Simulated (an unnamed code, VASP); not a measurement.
# FeI2 (1T FeI2 monolayer) in two plane-wave programs

Aim: how closely do two programs agree when they are given the same cell, functional and k mesh? Of the first pair: The structure shown is the end of the unnamed-code relaxation below.

Method: plane waves, with VASP 6.6.1 beside it; PBE, DFT+U, in the unnamed code.

## 1. The starting structure

The cell holds 3 atoms: 1 Fe and 2 I. Its edges and angles: a = 4.104 Å, b = 4.104 Å, c = 16.130 Å, α = 90.0°, β = 90.0°, γ = 120.0°. As first built, before any earlier steps moved the atoms or strained the cell (in the runner's words): own sheet built from covalent radii; start for a relaxation. Vacuum lies along c.

## 2. The unnamed code: relaxation, PBE, DFT+U

The unnamed code runs on its default PAW (the set named soft_2) files.

This run makes the geometry at which the two programs are then compared.

File input.yaml:

```yaml
crystal:
  lattice:
    - [3.71812, 0.0, 0.0]
    - [-1.85906, 3.219986, 0.0]
    - [0.0, 0.0, 16.13]
  atoms:
    - { symbol: Fe, position: [0.0, 0.0, 0.5], spin: 4.0 }
    - { symbol: I, position: [0.33333333, 0.66666667, 0.59694313] }
    - { symbol: I, position: [0.66666667, 0.33333333, 0.40305687] }
magnetization:
  spin_polarized: true
kpoints:
  mp_grid: { grid: [5, 5, 1] }
scf:
  occupations: { method: fermi_dirac, width: 0.05 }
  max_iter: 100
hamiltonian:
  xc: pbe
  hubbard: { sites: [{ species: Fe, l: d, u_eff: 2.25 }] }
relax:
  adjacent_minimum: "off"
  f_tol: 0.05
  max_steps: 40
  cell: { fix: [c, alpha, beta] }
```

On the command line:

```bash
$ dft run input.yaml --threads 4 --pin off --max-ram 10240MiB --backend cpu --events-out ev --progress --plain --runs-dir out
```

Numbers of over 12 decimals in the logs are rounded to 6 here.

What it wrote:

```text
Fe: projections on atomic orbitals take those of the free atom [Ne] 3s2 3p6 3d6 4s2, of charge +0.00 (hamiltonian.pseudopotentials.projection_atoms); the dataset's partial waves leave at most 1.1e-6 of an orbital's norm unspanned inside its sphere
I: projections on atomic orbitals take those of the free atom [Kr] 4d10 5s2 5p5, of charge +0.00 (hamiltonian.pseudopotentials.projection_atoms); the dataset's partial waves leave at most 9.4e-6 of an orbital's norm unspanned inside its sphere
Engine: dft, aarch64-unknown-linux-gnu
Pseudopotentials: kind: paw
Pseudopotential: Fe, paw, valence charge 16, recommended cutoff 420 eV (normal), Fe.paw
Pseudopotential: I, paw, valence charge 17, recommended cutoff 420 eV (normal), I.paw
Functional definition: PBE
  parameter kappa = 0.804
  parameter beta = 0.066725
  exchange = pbe_x(kappa = kappa, mu = beta*pi^2/3)
  correlation = pbe_c(beta = beta)
Crystal: 3 atoms, lattice volume = 193.113 Å³
Basis set: ecut = 420 eV, 3797 PW (Γ), exchange–correlation on 50×50×216 points (8 copies of the dense FFT grid, shifted against one another)
Bands: 33, of which v1, the nominal top of the filled ones, is band 25 counted from 1 (24 counted from 0)
Symmetry: 12 space group operations
Space group: P-3m1 (ITA 164), of the structure as read, at distance tolerance 5.8e-5 Å
Magnetic group: BNS 164.85 (UNI 1315), of the structure as read, at distance tolerance 5.8e-5 Å
k-points: 5 of 25
Non-local potential: Fe, projectors of the file, l = 0: 3, l = 1: 2, l = 2: 3, l = 3: 1
Non-local potential: I, projectors of the file, l = 0: 2, l = 1: 2, l = 2: 2, l = 3: 2
PAW form: soft (Blöchl's): semilocal exchange-correlation on the pseudo side does not see the compensation charge
PAW one-centre angular grid: Fe, 590 points (default); XC on 64 Gauss nodes
PAW one-centre angular grid: I, 590 points (default); XC on 64 Gauss nodes
Initial density: superposition of atomic densities (neutral atoms: chi_scale 0, normalization atom)
Starting moments: Σ|m| = 4 μB on 1 of 3 sites
Initial wavefunctions: pseudopotential atomic-orbital guess
Functional: x = pbe(κ = 0.804, μ = 0.219515), c = pbe(β = 0.066725)
SCF iter   1: F=—  HF=-19504.966877 eV  |F-HF|=—  |Δ(HF+E_count)|=         —  Δρ=2.91e-2 (↑5.34e-3 ↓2.91e-2)  dr2=2.63e0  dr2_m=3.75e-1  M=3.661 μB ∫|m|=3.675 μB  β_m=0.30  ethr=3.10e-3  ⟨swp⟩=12.6  Hψ=1835  notcnv=0
preconditioner: auto → none  [metal: Δε(μ)=0.104 eV  Ē_g=10.155 eV  σ=0.050 eV  W_gap=0.45  n_scr=40 (ndim 8)  ℏωp=12.5 eV  f_vac=0.586  D(μ)=3.38/eV (n_scr^D=8)  sad-step TF]
SCF iter   2: F=—  HF=-19504.872282 eV  |F-HF|=—  |Δ(HF+E_count)|=   9.46e-2  Δρ=8.78e-3 (↑7.20e-3 ↓8.78e-3)  dr2=3.22e-1  dr2_m=2.81e-2  M=3.999 μB ∫|m|=4.020 μB  β_m=0.30  ethr=3.10e-3  ⟨swp⟩=2.9  Hψ=555  notcnv=0  defer=20
preconditioner: auto → Resta (q_TF=auto, 2.178 Å⁻¹)  ε∞=2.6  [insulator: Δε(μ)=0.298 eV  Ē_g=10.039 eV  σ=0.050 eV  W_gap=0.80  n_scr=40 (ndim 8)  ℏωp=12.5 eV  f_vac=0.585  D(μ)=1.56/eV (n_scr^D=6)  ε∞_Penn≈2.6  vacuum switching on, ρ_ref=7.3e-3 e/Å³]
spin=Collinear: Resta preconditioning applied to the charge; magnetization (m = ρ↑ − ρ↓) channel mixes plain (no charge-response kernel on spin).
SCF iter   3: F=—  HF=-19504.857391 eV  |F-HF|=—  |Δ(HF+E_count)|=   1.49e-2  Δρ=6.92e-3 (↑3.93e-3 ↓6.92e-3)  dr2=1.24e-1  dr2_m=2.41e-2  M=3.990 μB ∫|m|=4.014 μB  β_m=0.30  ethr=6.43e-4  ⟨swp⟩=2.5  Hψ=493  notcnv=0  defer=19
SCF iter   4: F=—  HF=-19504.857732 eV  |F-HF|=—  |Δ(HF+E_count)|=   3.42e-4  Δρ=2.99e-3 (↑2.55e-3 ↓2.99e-3)  dr2=1.06e-2  dr2_m=1.18e-2  M=3.994 μB ∫|m|=4.021 μB  β_m=1.00  ethr=2.49e-4  ⟨swp⟩=3.5  Hψ=520  notcnv=0  defer=19
SCF iter   5: F=—  HF=-19504.879770 eV  |F-HF|=—  |Δ(HF+E_count)|=   2.20e-2  Δρ=2.96e-3 (↑5.86e-4 ↓2.96e-3)  dr2=7.49e-3  dr2_m=3.64e-3  M=3.984 μB ∫|m|=4.026 μB  β_m=0.30  ethr=2.11e-5  ⟨swp⟩=2.3  Hψ=643  notcnv=0  defer=19
SCF iter   6: F=—  HF=-19504.897186 eV  |F-HF|=—  |Δ(HF+E_count)|=   1.74e-2  Δρ=4.25e-3 (↑4.87e-4 ↓4.25e-3)  dr2=7.48e-3  dr2_m=8.94e-3  M=3.974 μB ∫|m|=4.018 μB  β_m=0.30  ethr=1.50e-5  ⟨swp⟩=2.2  Hψ=446  notcnv=0  defer=19
Mixer restart at iter 6: flushing history
spin-set hold released at iteration 6 (site moments contracting): the magnetisation degrees of freedom join the quasi-Newton model from the next iteration; the mixer history was flushed
SCF iter   7: F=—  HF=-19505.682597 eV  |F-HF|=—  |Δ(HF+E_count)|=         —  Δρ=1.67e-2 (↑5.58e-4 ↓1.67e-2)  dr2=1.00e-1  dr2_m=1.29e-1  M=3.998 μB ∫|m|=4.028 μB  β_m=1.00  ethr=1.50e-5  ⟨swp⟩=1.7  Hψ=341  notcnv=0  defer=19
Mixer restart at iter 7: flushing history
SCF iter   8: F=—  HF=-19505.253832 eV  |F-HF|=—  |Δ(HF+E_count)|=   4.29e-1  Δρ=2.08e-3 (↑2.08e-3 ↓2.06e-3)  dr2=2.43e-2  dr2_m=7.46e-4  M=4.000 μB ∫|m|=4.025 μB  β_m=0.30  ethr=1.00e-4  ⟨swp⟩=3.0  Hψ=704  notcnv=0  defer=19
[...]
SCF 7 converged in 6 iterations: F = -19505.969467 eV  dr2 = 8.07e-9
relax step   7: F+E_penalty+E_count = -19505.96946733 eV  Δ(F+E_penalty+E_count) = -1.099e-3 eV  max|allowed force component| = 1.900e-3 eV/Å  Δτ_max = 0.0053 Å  P = +0.027 GPa  Ω = 235.317 Å³  energy of the carried Pulay correction = -1.662e-4 eV  fix = [c, alpha, beta]  reactions: c -0.003 GPa  (6 SCF iters, dr2 threshold 6.37e-8 eV, accepted)
iter 1 solved again at ethr=3.38e-6 eV; its pass at ethr=3.10e-3 eV (dr2=1.69e-3 eV) is discarded
SCF iter   1: F=—  HF=-19505.960875 eV  |F-HF|=—  |Δ(HF+E_count)|=         —  Δρ=1.48e-4 (↑1.48e-4 ↓1.10e-4)  dr2=4.15e-6  dr2_m=2.28e-6  M=4.000 μB ∫|m|=4.021 μB  β_m=0.30  ethr=3.38e-6  ⟨swp⟩=3.2  Hψ=2502  notcnv=0
eigensolver tolerance schedule: the retry pair's looser diagonalisation over-reported the residual by 406.20 of it (diagonalisation noise at 0.79 of the residual, at the tolerance the schedule requests for it); recorded, not acted on — ethr = c·dr2/N_el stays at c = 1.0e-1
preconditioner: auto → Resta (q_TF=auto, 2.108 Å⁻¹)  ε∞=2.5  [insulator: Δε(μ)=1.446 eV  Ē_g=9.341 eV  σ=0.050 eV  W_gap=1.00  n_scr=40 (ndim 8)  ℏωp=11.4 eV  f_vac=0.594  D(μ)=0.00/eV (n_scr^D=0)  ε∞_Penn≈2.5  vacuum switching on, ρ_ref=6.3e-3 e/Å³]
spin=Collinear: Resta preconditioning applied to the charge; magnetization (m = ρ↑ − ρ↓) channel mixes plain (no charge-response kernel on spin).
SCF iter   2: F=—  HF=-19505.964410 eV  |F-HF|=—  |Δ(HF+E_count)|=   3.54e-3  Δρ=1.03e-4 (↑1.03e-4 ↓7.72e-5)  dr2=1.63e-6  dr2_m=1.12e-6  M=4.000 μB ∫|m|=4.021 μB  β_m=0.59  ethr=8.29e-9  ⟨swp⟩=2.8  Hψ=640  notcnv=0
SCF iter   3: F=—  HF=-19505.969369 eV  |F-HF|=—  |Δ(HF+E_count)|=   4.96e-3  Δρ=1.47e-5 (↑1.47e-5 ↓1.11e-5)  dr2=1.62e-7  dr2_m=2.44e-8  M=4.000 μB ∫|m|=4.021 μB  β_m=0.64  ethr=3.25e-9  ⟨swp⟩=3.3  Hψ=620  notcnv=0
SCF iter   4: F=—  HF=-19505.969615 eV  |F-HF|=—  |Δ(HF+E_count)|=   2.46e-4  Δρ=2.65e-6 (↑2.65e-6 ↓2.18e-6)  dr2=1.04e-8  dr2_m=9.04e-10  M=4.000 μB ∫|m|=4.021 μB  β_m=0.69  ethr=3.23e-10  ⟨swp⟩=3.3  Hψ=616  notcnv=0
SCF iter   5: F=—  HF=-19505.969634 eV  |F-HF|=—  |Δ(HF+E_count)|=   1.94e-5  Δρ=4.42e-7 (↑4.42e-7 ↓3.39e-7)  dr2=1.48e-9  dr2_m=3.96e-11  M=4.000 μB ∫|m|=4.021 μB  β_m=0.76  ethr=2.08e-11  ⟨swp⟩=3.6  Hψ=646  notcnv=0
SCF iter   6: F=—  HF=-19505.969635 eV  |F-HF|=—  |Δ(HF+E_count)|=   1.86e-7  Δρ=6.47e-7 (↑4.57e-7 ↓6.47e-7)  dr2=2.67e-9  dr2_m=3.50e-11  M=4.000 μB ∫|m|=4.021 μB  β_m=0.58  ethr=2.97e-12  ⟨swp⟩=2.3  Hψ=583  notcnv=0
SCF iter   7: F=—  HF=-19505.969635 eV  |F-HF|=—  |Δ(HF+E_count)|=   1.18e-8  Δρ=1.03e-7 (↑1.03e-7 ↓8.28e-8)  dr2=6.70e-11  dr2_m=1.24e-12  M=4.000 μB ∫|m|=4.021 μB  β_m=0.66  ethr=2.97e-12  ⟨swp⟩=2.0  Hψ=568  notcnv=0
SCF iter   8: F=-19505.969635 eV  HF=-19505.969635 eV  |F-HF|=1.24e-10  |Δ(HF+E_count)|=   1.14e-8  Δρ=3.13e-8 (↑2.46e-8 ↓3.13e-8)  dr2=3.47e-12  dr2_m=1.22e-13  M=4.000 μB ∫|m|=4.021 μB  ethr=1.00e-12  ⟨swp⟩=6.0  Hψ=1288  notcnv=0
SCF 8 converged in 8 iterations: F = -19505.969635 eV  dr2 = 3.47e-12
relax step   8: F+E_penalty+E_count = -19505.96963470 eV  Δ(F+E_penalty+E_count) = -1.674e-4 eV  max|allowed force component| = 1.924e-3 eV/Å  Δτ_max = 0.0000 Å  P = +0.025 GPa  Ω = 235.317 Å³  fix = [c, alpha, beta]  reactions: c -0.004 GPa  stress off target by 3.93e-2 GPa on what of the cell is left free  SCF on the basis re-selected at this cell (its energy is not comparable with the rows above)  (8 SCF iters)
basis re-selected at this cell: Δ(F+E_penalty+E_count) = -1.674e-4 eV, ΔP = -0.002 GPa vs the last step (what re-selecting the basis moved, of the pressure what is left beyond the Pulay correction that the steps carried, after the strain that the cell walked since its last selection, with what the two solves' SCF thresholds leave and, on support functions, any second-order correction that the steps lacked; it is no m [...]
SCF converged after 8 iterations
Magnetization: 4.0000 μB (27.0000 up, 23.0000 down)
Absolute magnetization: 4.0211 μB (∫|ρ↑−ρ↓|, with the PAW one-centre terms)
Spin contamination: 0.0100 ħ² per cell (⟨S²⟩ above its minimum at these occupations)
Per-site moments (μB) at R_I (Å): [(3.558843, 1.183218), (0.112129, 1.183218), (0.112129, 1.183218)]
Free energy (F): -19505.969635 eV
Harris-Foulkes:  -19505.969635 eV  (|F-HF|=1.24e-10)
Internal energy: -19505.969634 eV  (E = F + TS)
E sigma→0 (E₀):  -19505.969635 eV
Entropy (-TS):   -0.000000 eV (-0.000 meV/atom)
Fermi energy:    -0.004956 eV
--- Per-component energies (eV) ---
  E_band       = -1503.115742
  E_kinetic    = 716.201224
  E_local      = -26745.649741  (includes V_loc(G=0)·N_el)
  E_nonlocal   = 50.026089
  E_hartree    = 13012.940731
  E_xc         = -368.851040
  E_vxc        = -401.978823  (∫ρ·V_xc dr)
  E_hubbard    = 0.439202  (on-site DFT+U / exact-exchange correction)
  E_vhub       = -6.324130  (the Hubbard potential's part of the band-sum identity)
  E_paw        = -11005.098251  (= ΣΔE_a)
  E_vpaw       = -1141.272736  (= ΣTr[D̂ρ^β])
  E_aug_tail   = 0.000864  (compensation charges beyond the density's cutoff)
  E_ewald      = 4834.021288
  E_smearing   = -0.000000  (= −TS)
  E_closure    = -0.000000  (closes the sum)
  Σ components = -19505.969635   (vs F -19505.969635, Δ=0.00e0)
--- Forces (eV/Å), atoms counted from 1 ---
  atom   1  Fe    -0.00000000    -0.00000000     0.00000000
  atom   2  I      0.00000000    -0.00000000    -0.00192434
  atom   3  I     -0.00000000     0.00000000     0.00192434
  max |Σ_I F_I| component: 4.63e-18 eV/Å
--- Stress (GPa, compression-positive) ---
        0.039346       0.000000       0.000000
        0.000000       0.039346      -0.000000
        0.000000      -0.000000      -0.003992
  P = ⅓ Tr σ = 0.0249 GPa (0.249 kbar)
Occupation matrices written to <dir>
--- Relaxed structure (6 steps of the walk, 6 accepted, 2 SCFs on fresh bases) ---
  F+E_penalty+E_count = -19505.96963470 eV   max|allowed force component| = 1.924e-3 eV/Å   (the final SCF, on the basis selected at the relaxed cell)
  cell:  # Å, volume = 235.3173 Å³
    - [4.104350, 0.0, 0]
    - [-2.052175, 3.554472, 0]
    - [0, 0, 16.13]
  atoms:
    - { symbol: Fe, position: [0, 0, 0.5] }
    - { symbol: I, position: [0.333333, 0.666667, 0.600207] }
    - { symbol: I, position: [0.666667, 0.333333, 0.399793] }
```

Elapsed: 11 s, on 4 threads of Arm Neoverse V2, shared host; peak memory 0.61 GiB.

[end of part 1 of 2]

[Lines on the potential files, build, host, timing and source positions are cut from VASP's logs without a mark.]

[Logs are printed without paths, hosts, clocks, repeated set-up lines and the standing remarks that a program may print on its own settings, such as how far it seeks lower states.]

[Hosts, paths, dates, database ids (printed as entryN), source tags and the programs' standing remarks are cut or masked in the printed files.]

[VASP runs that did not converge can be left out without a line of their own.]
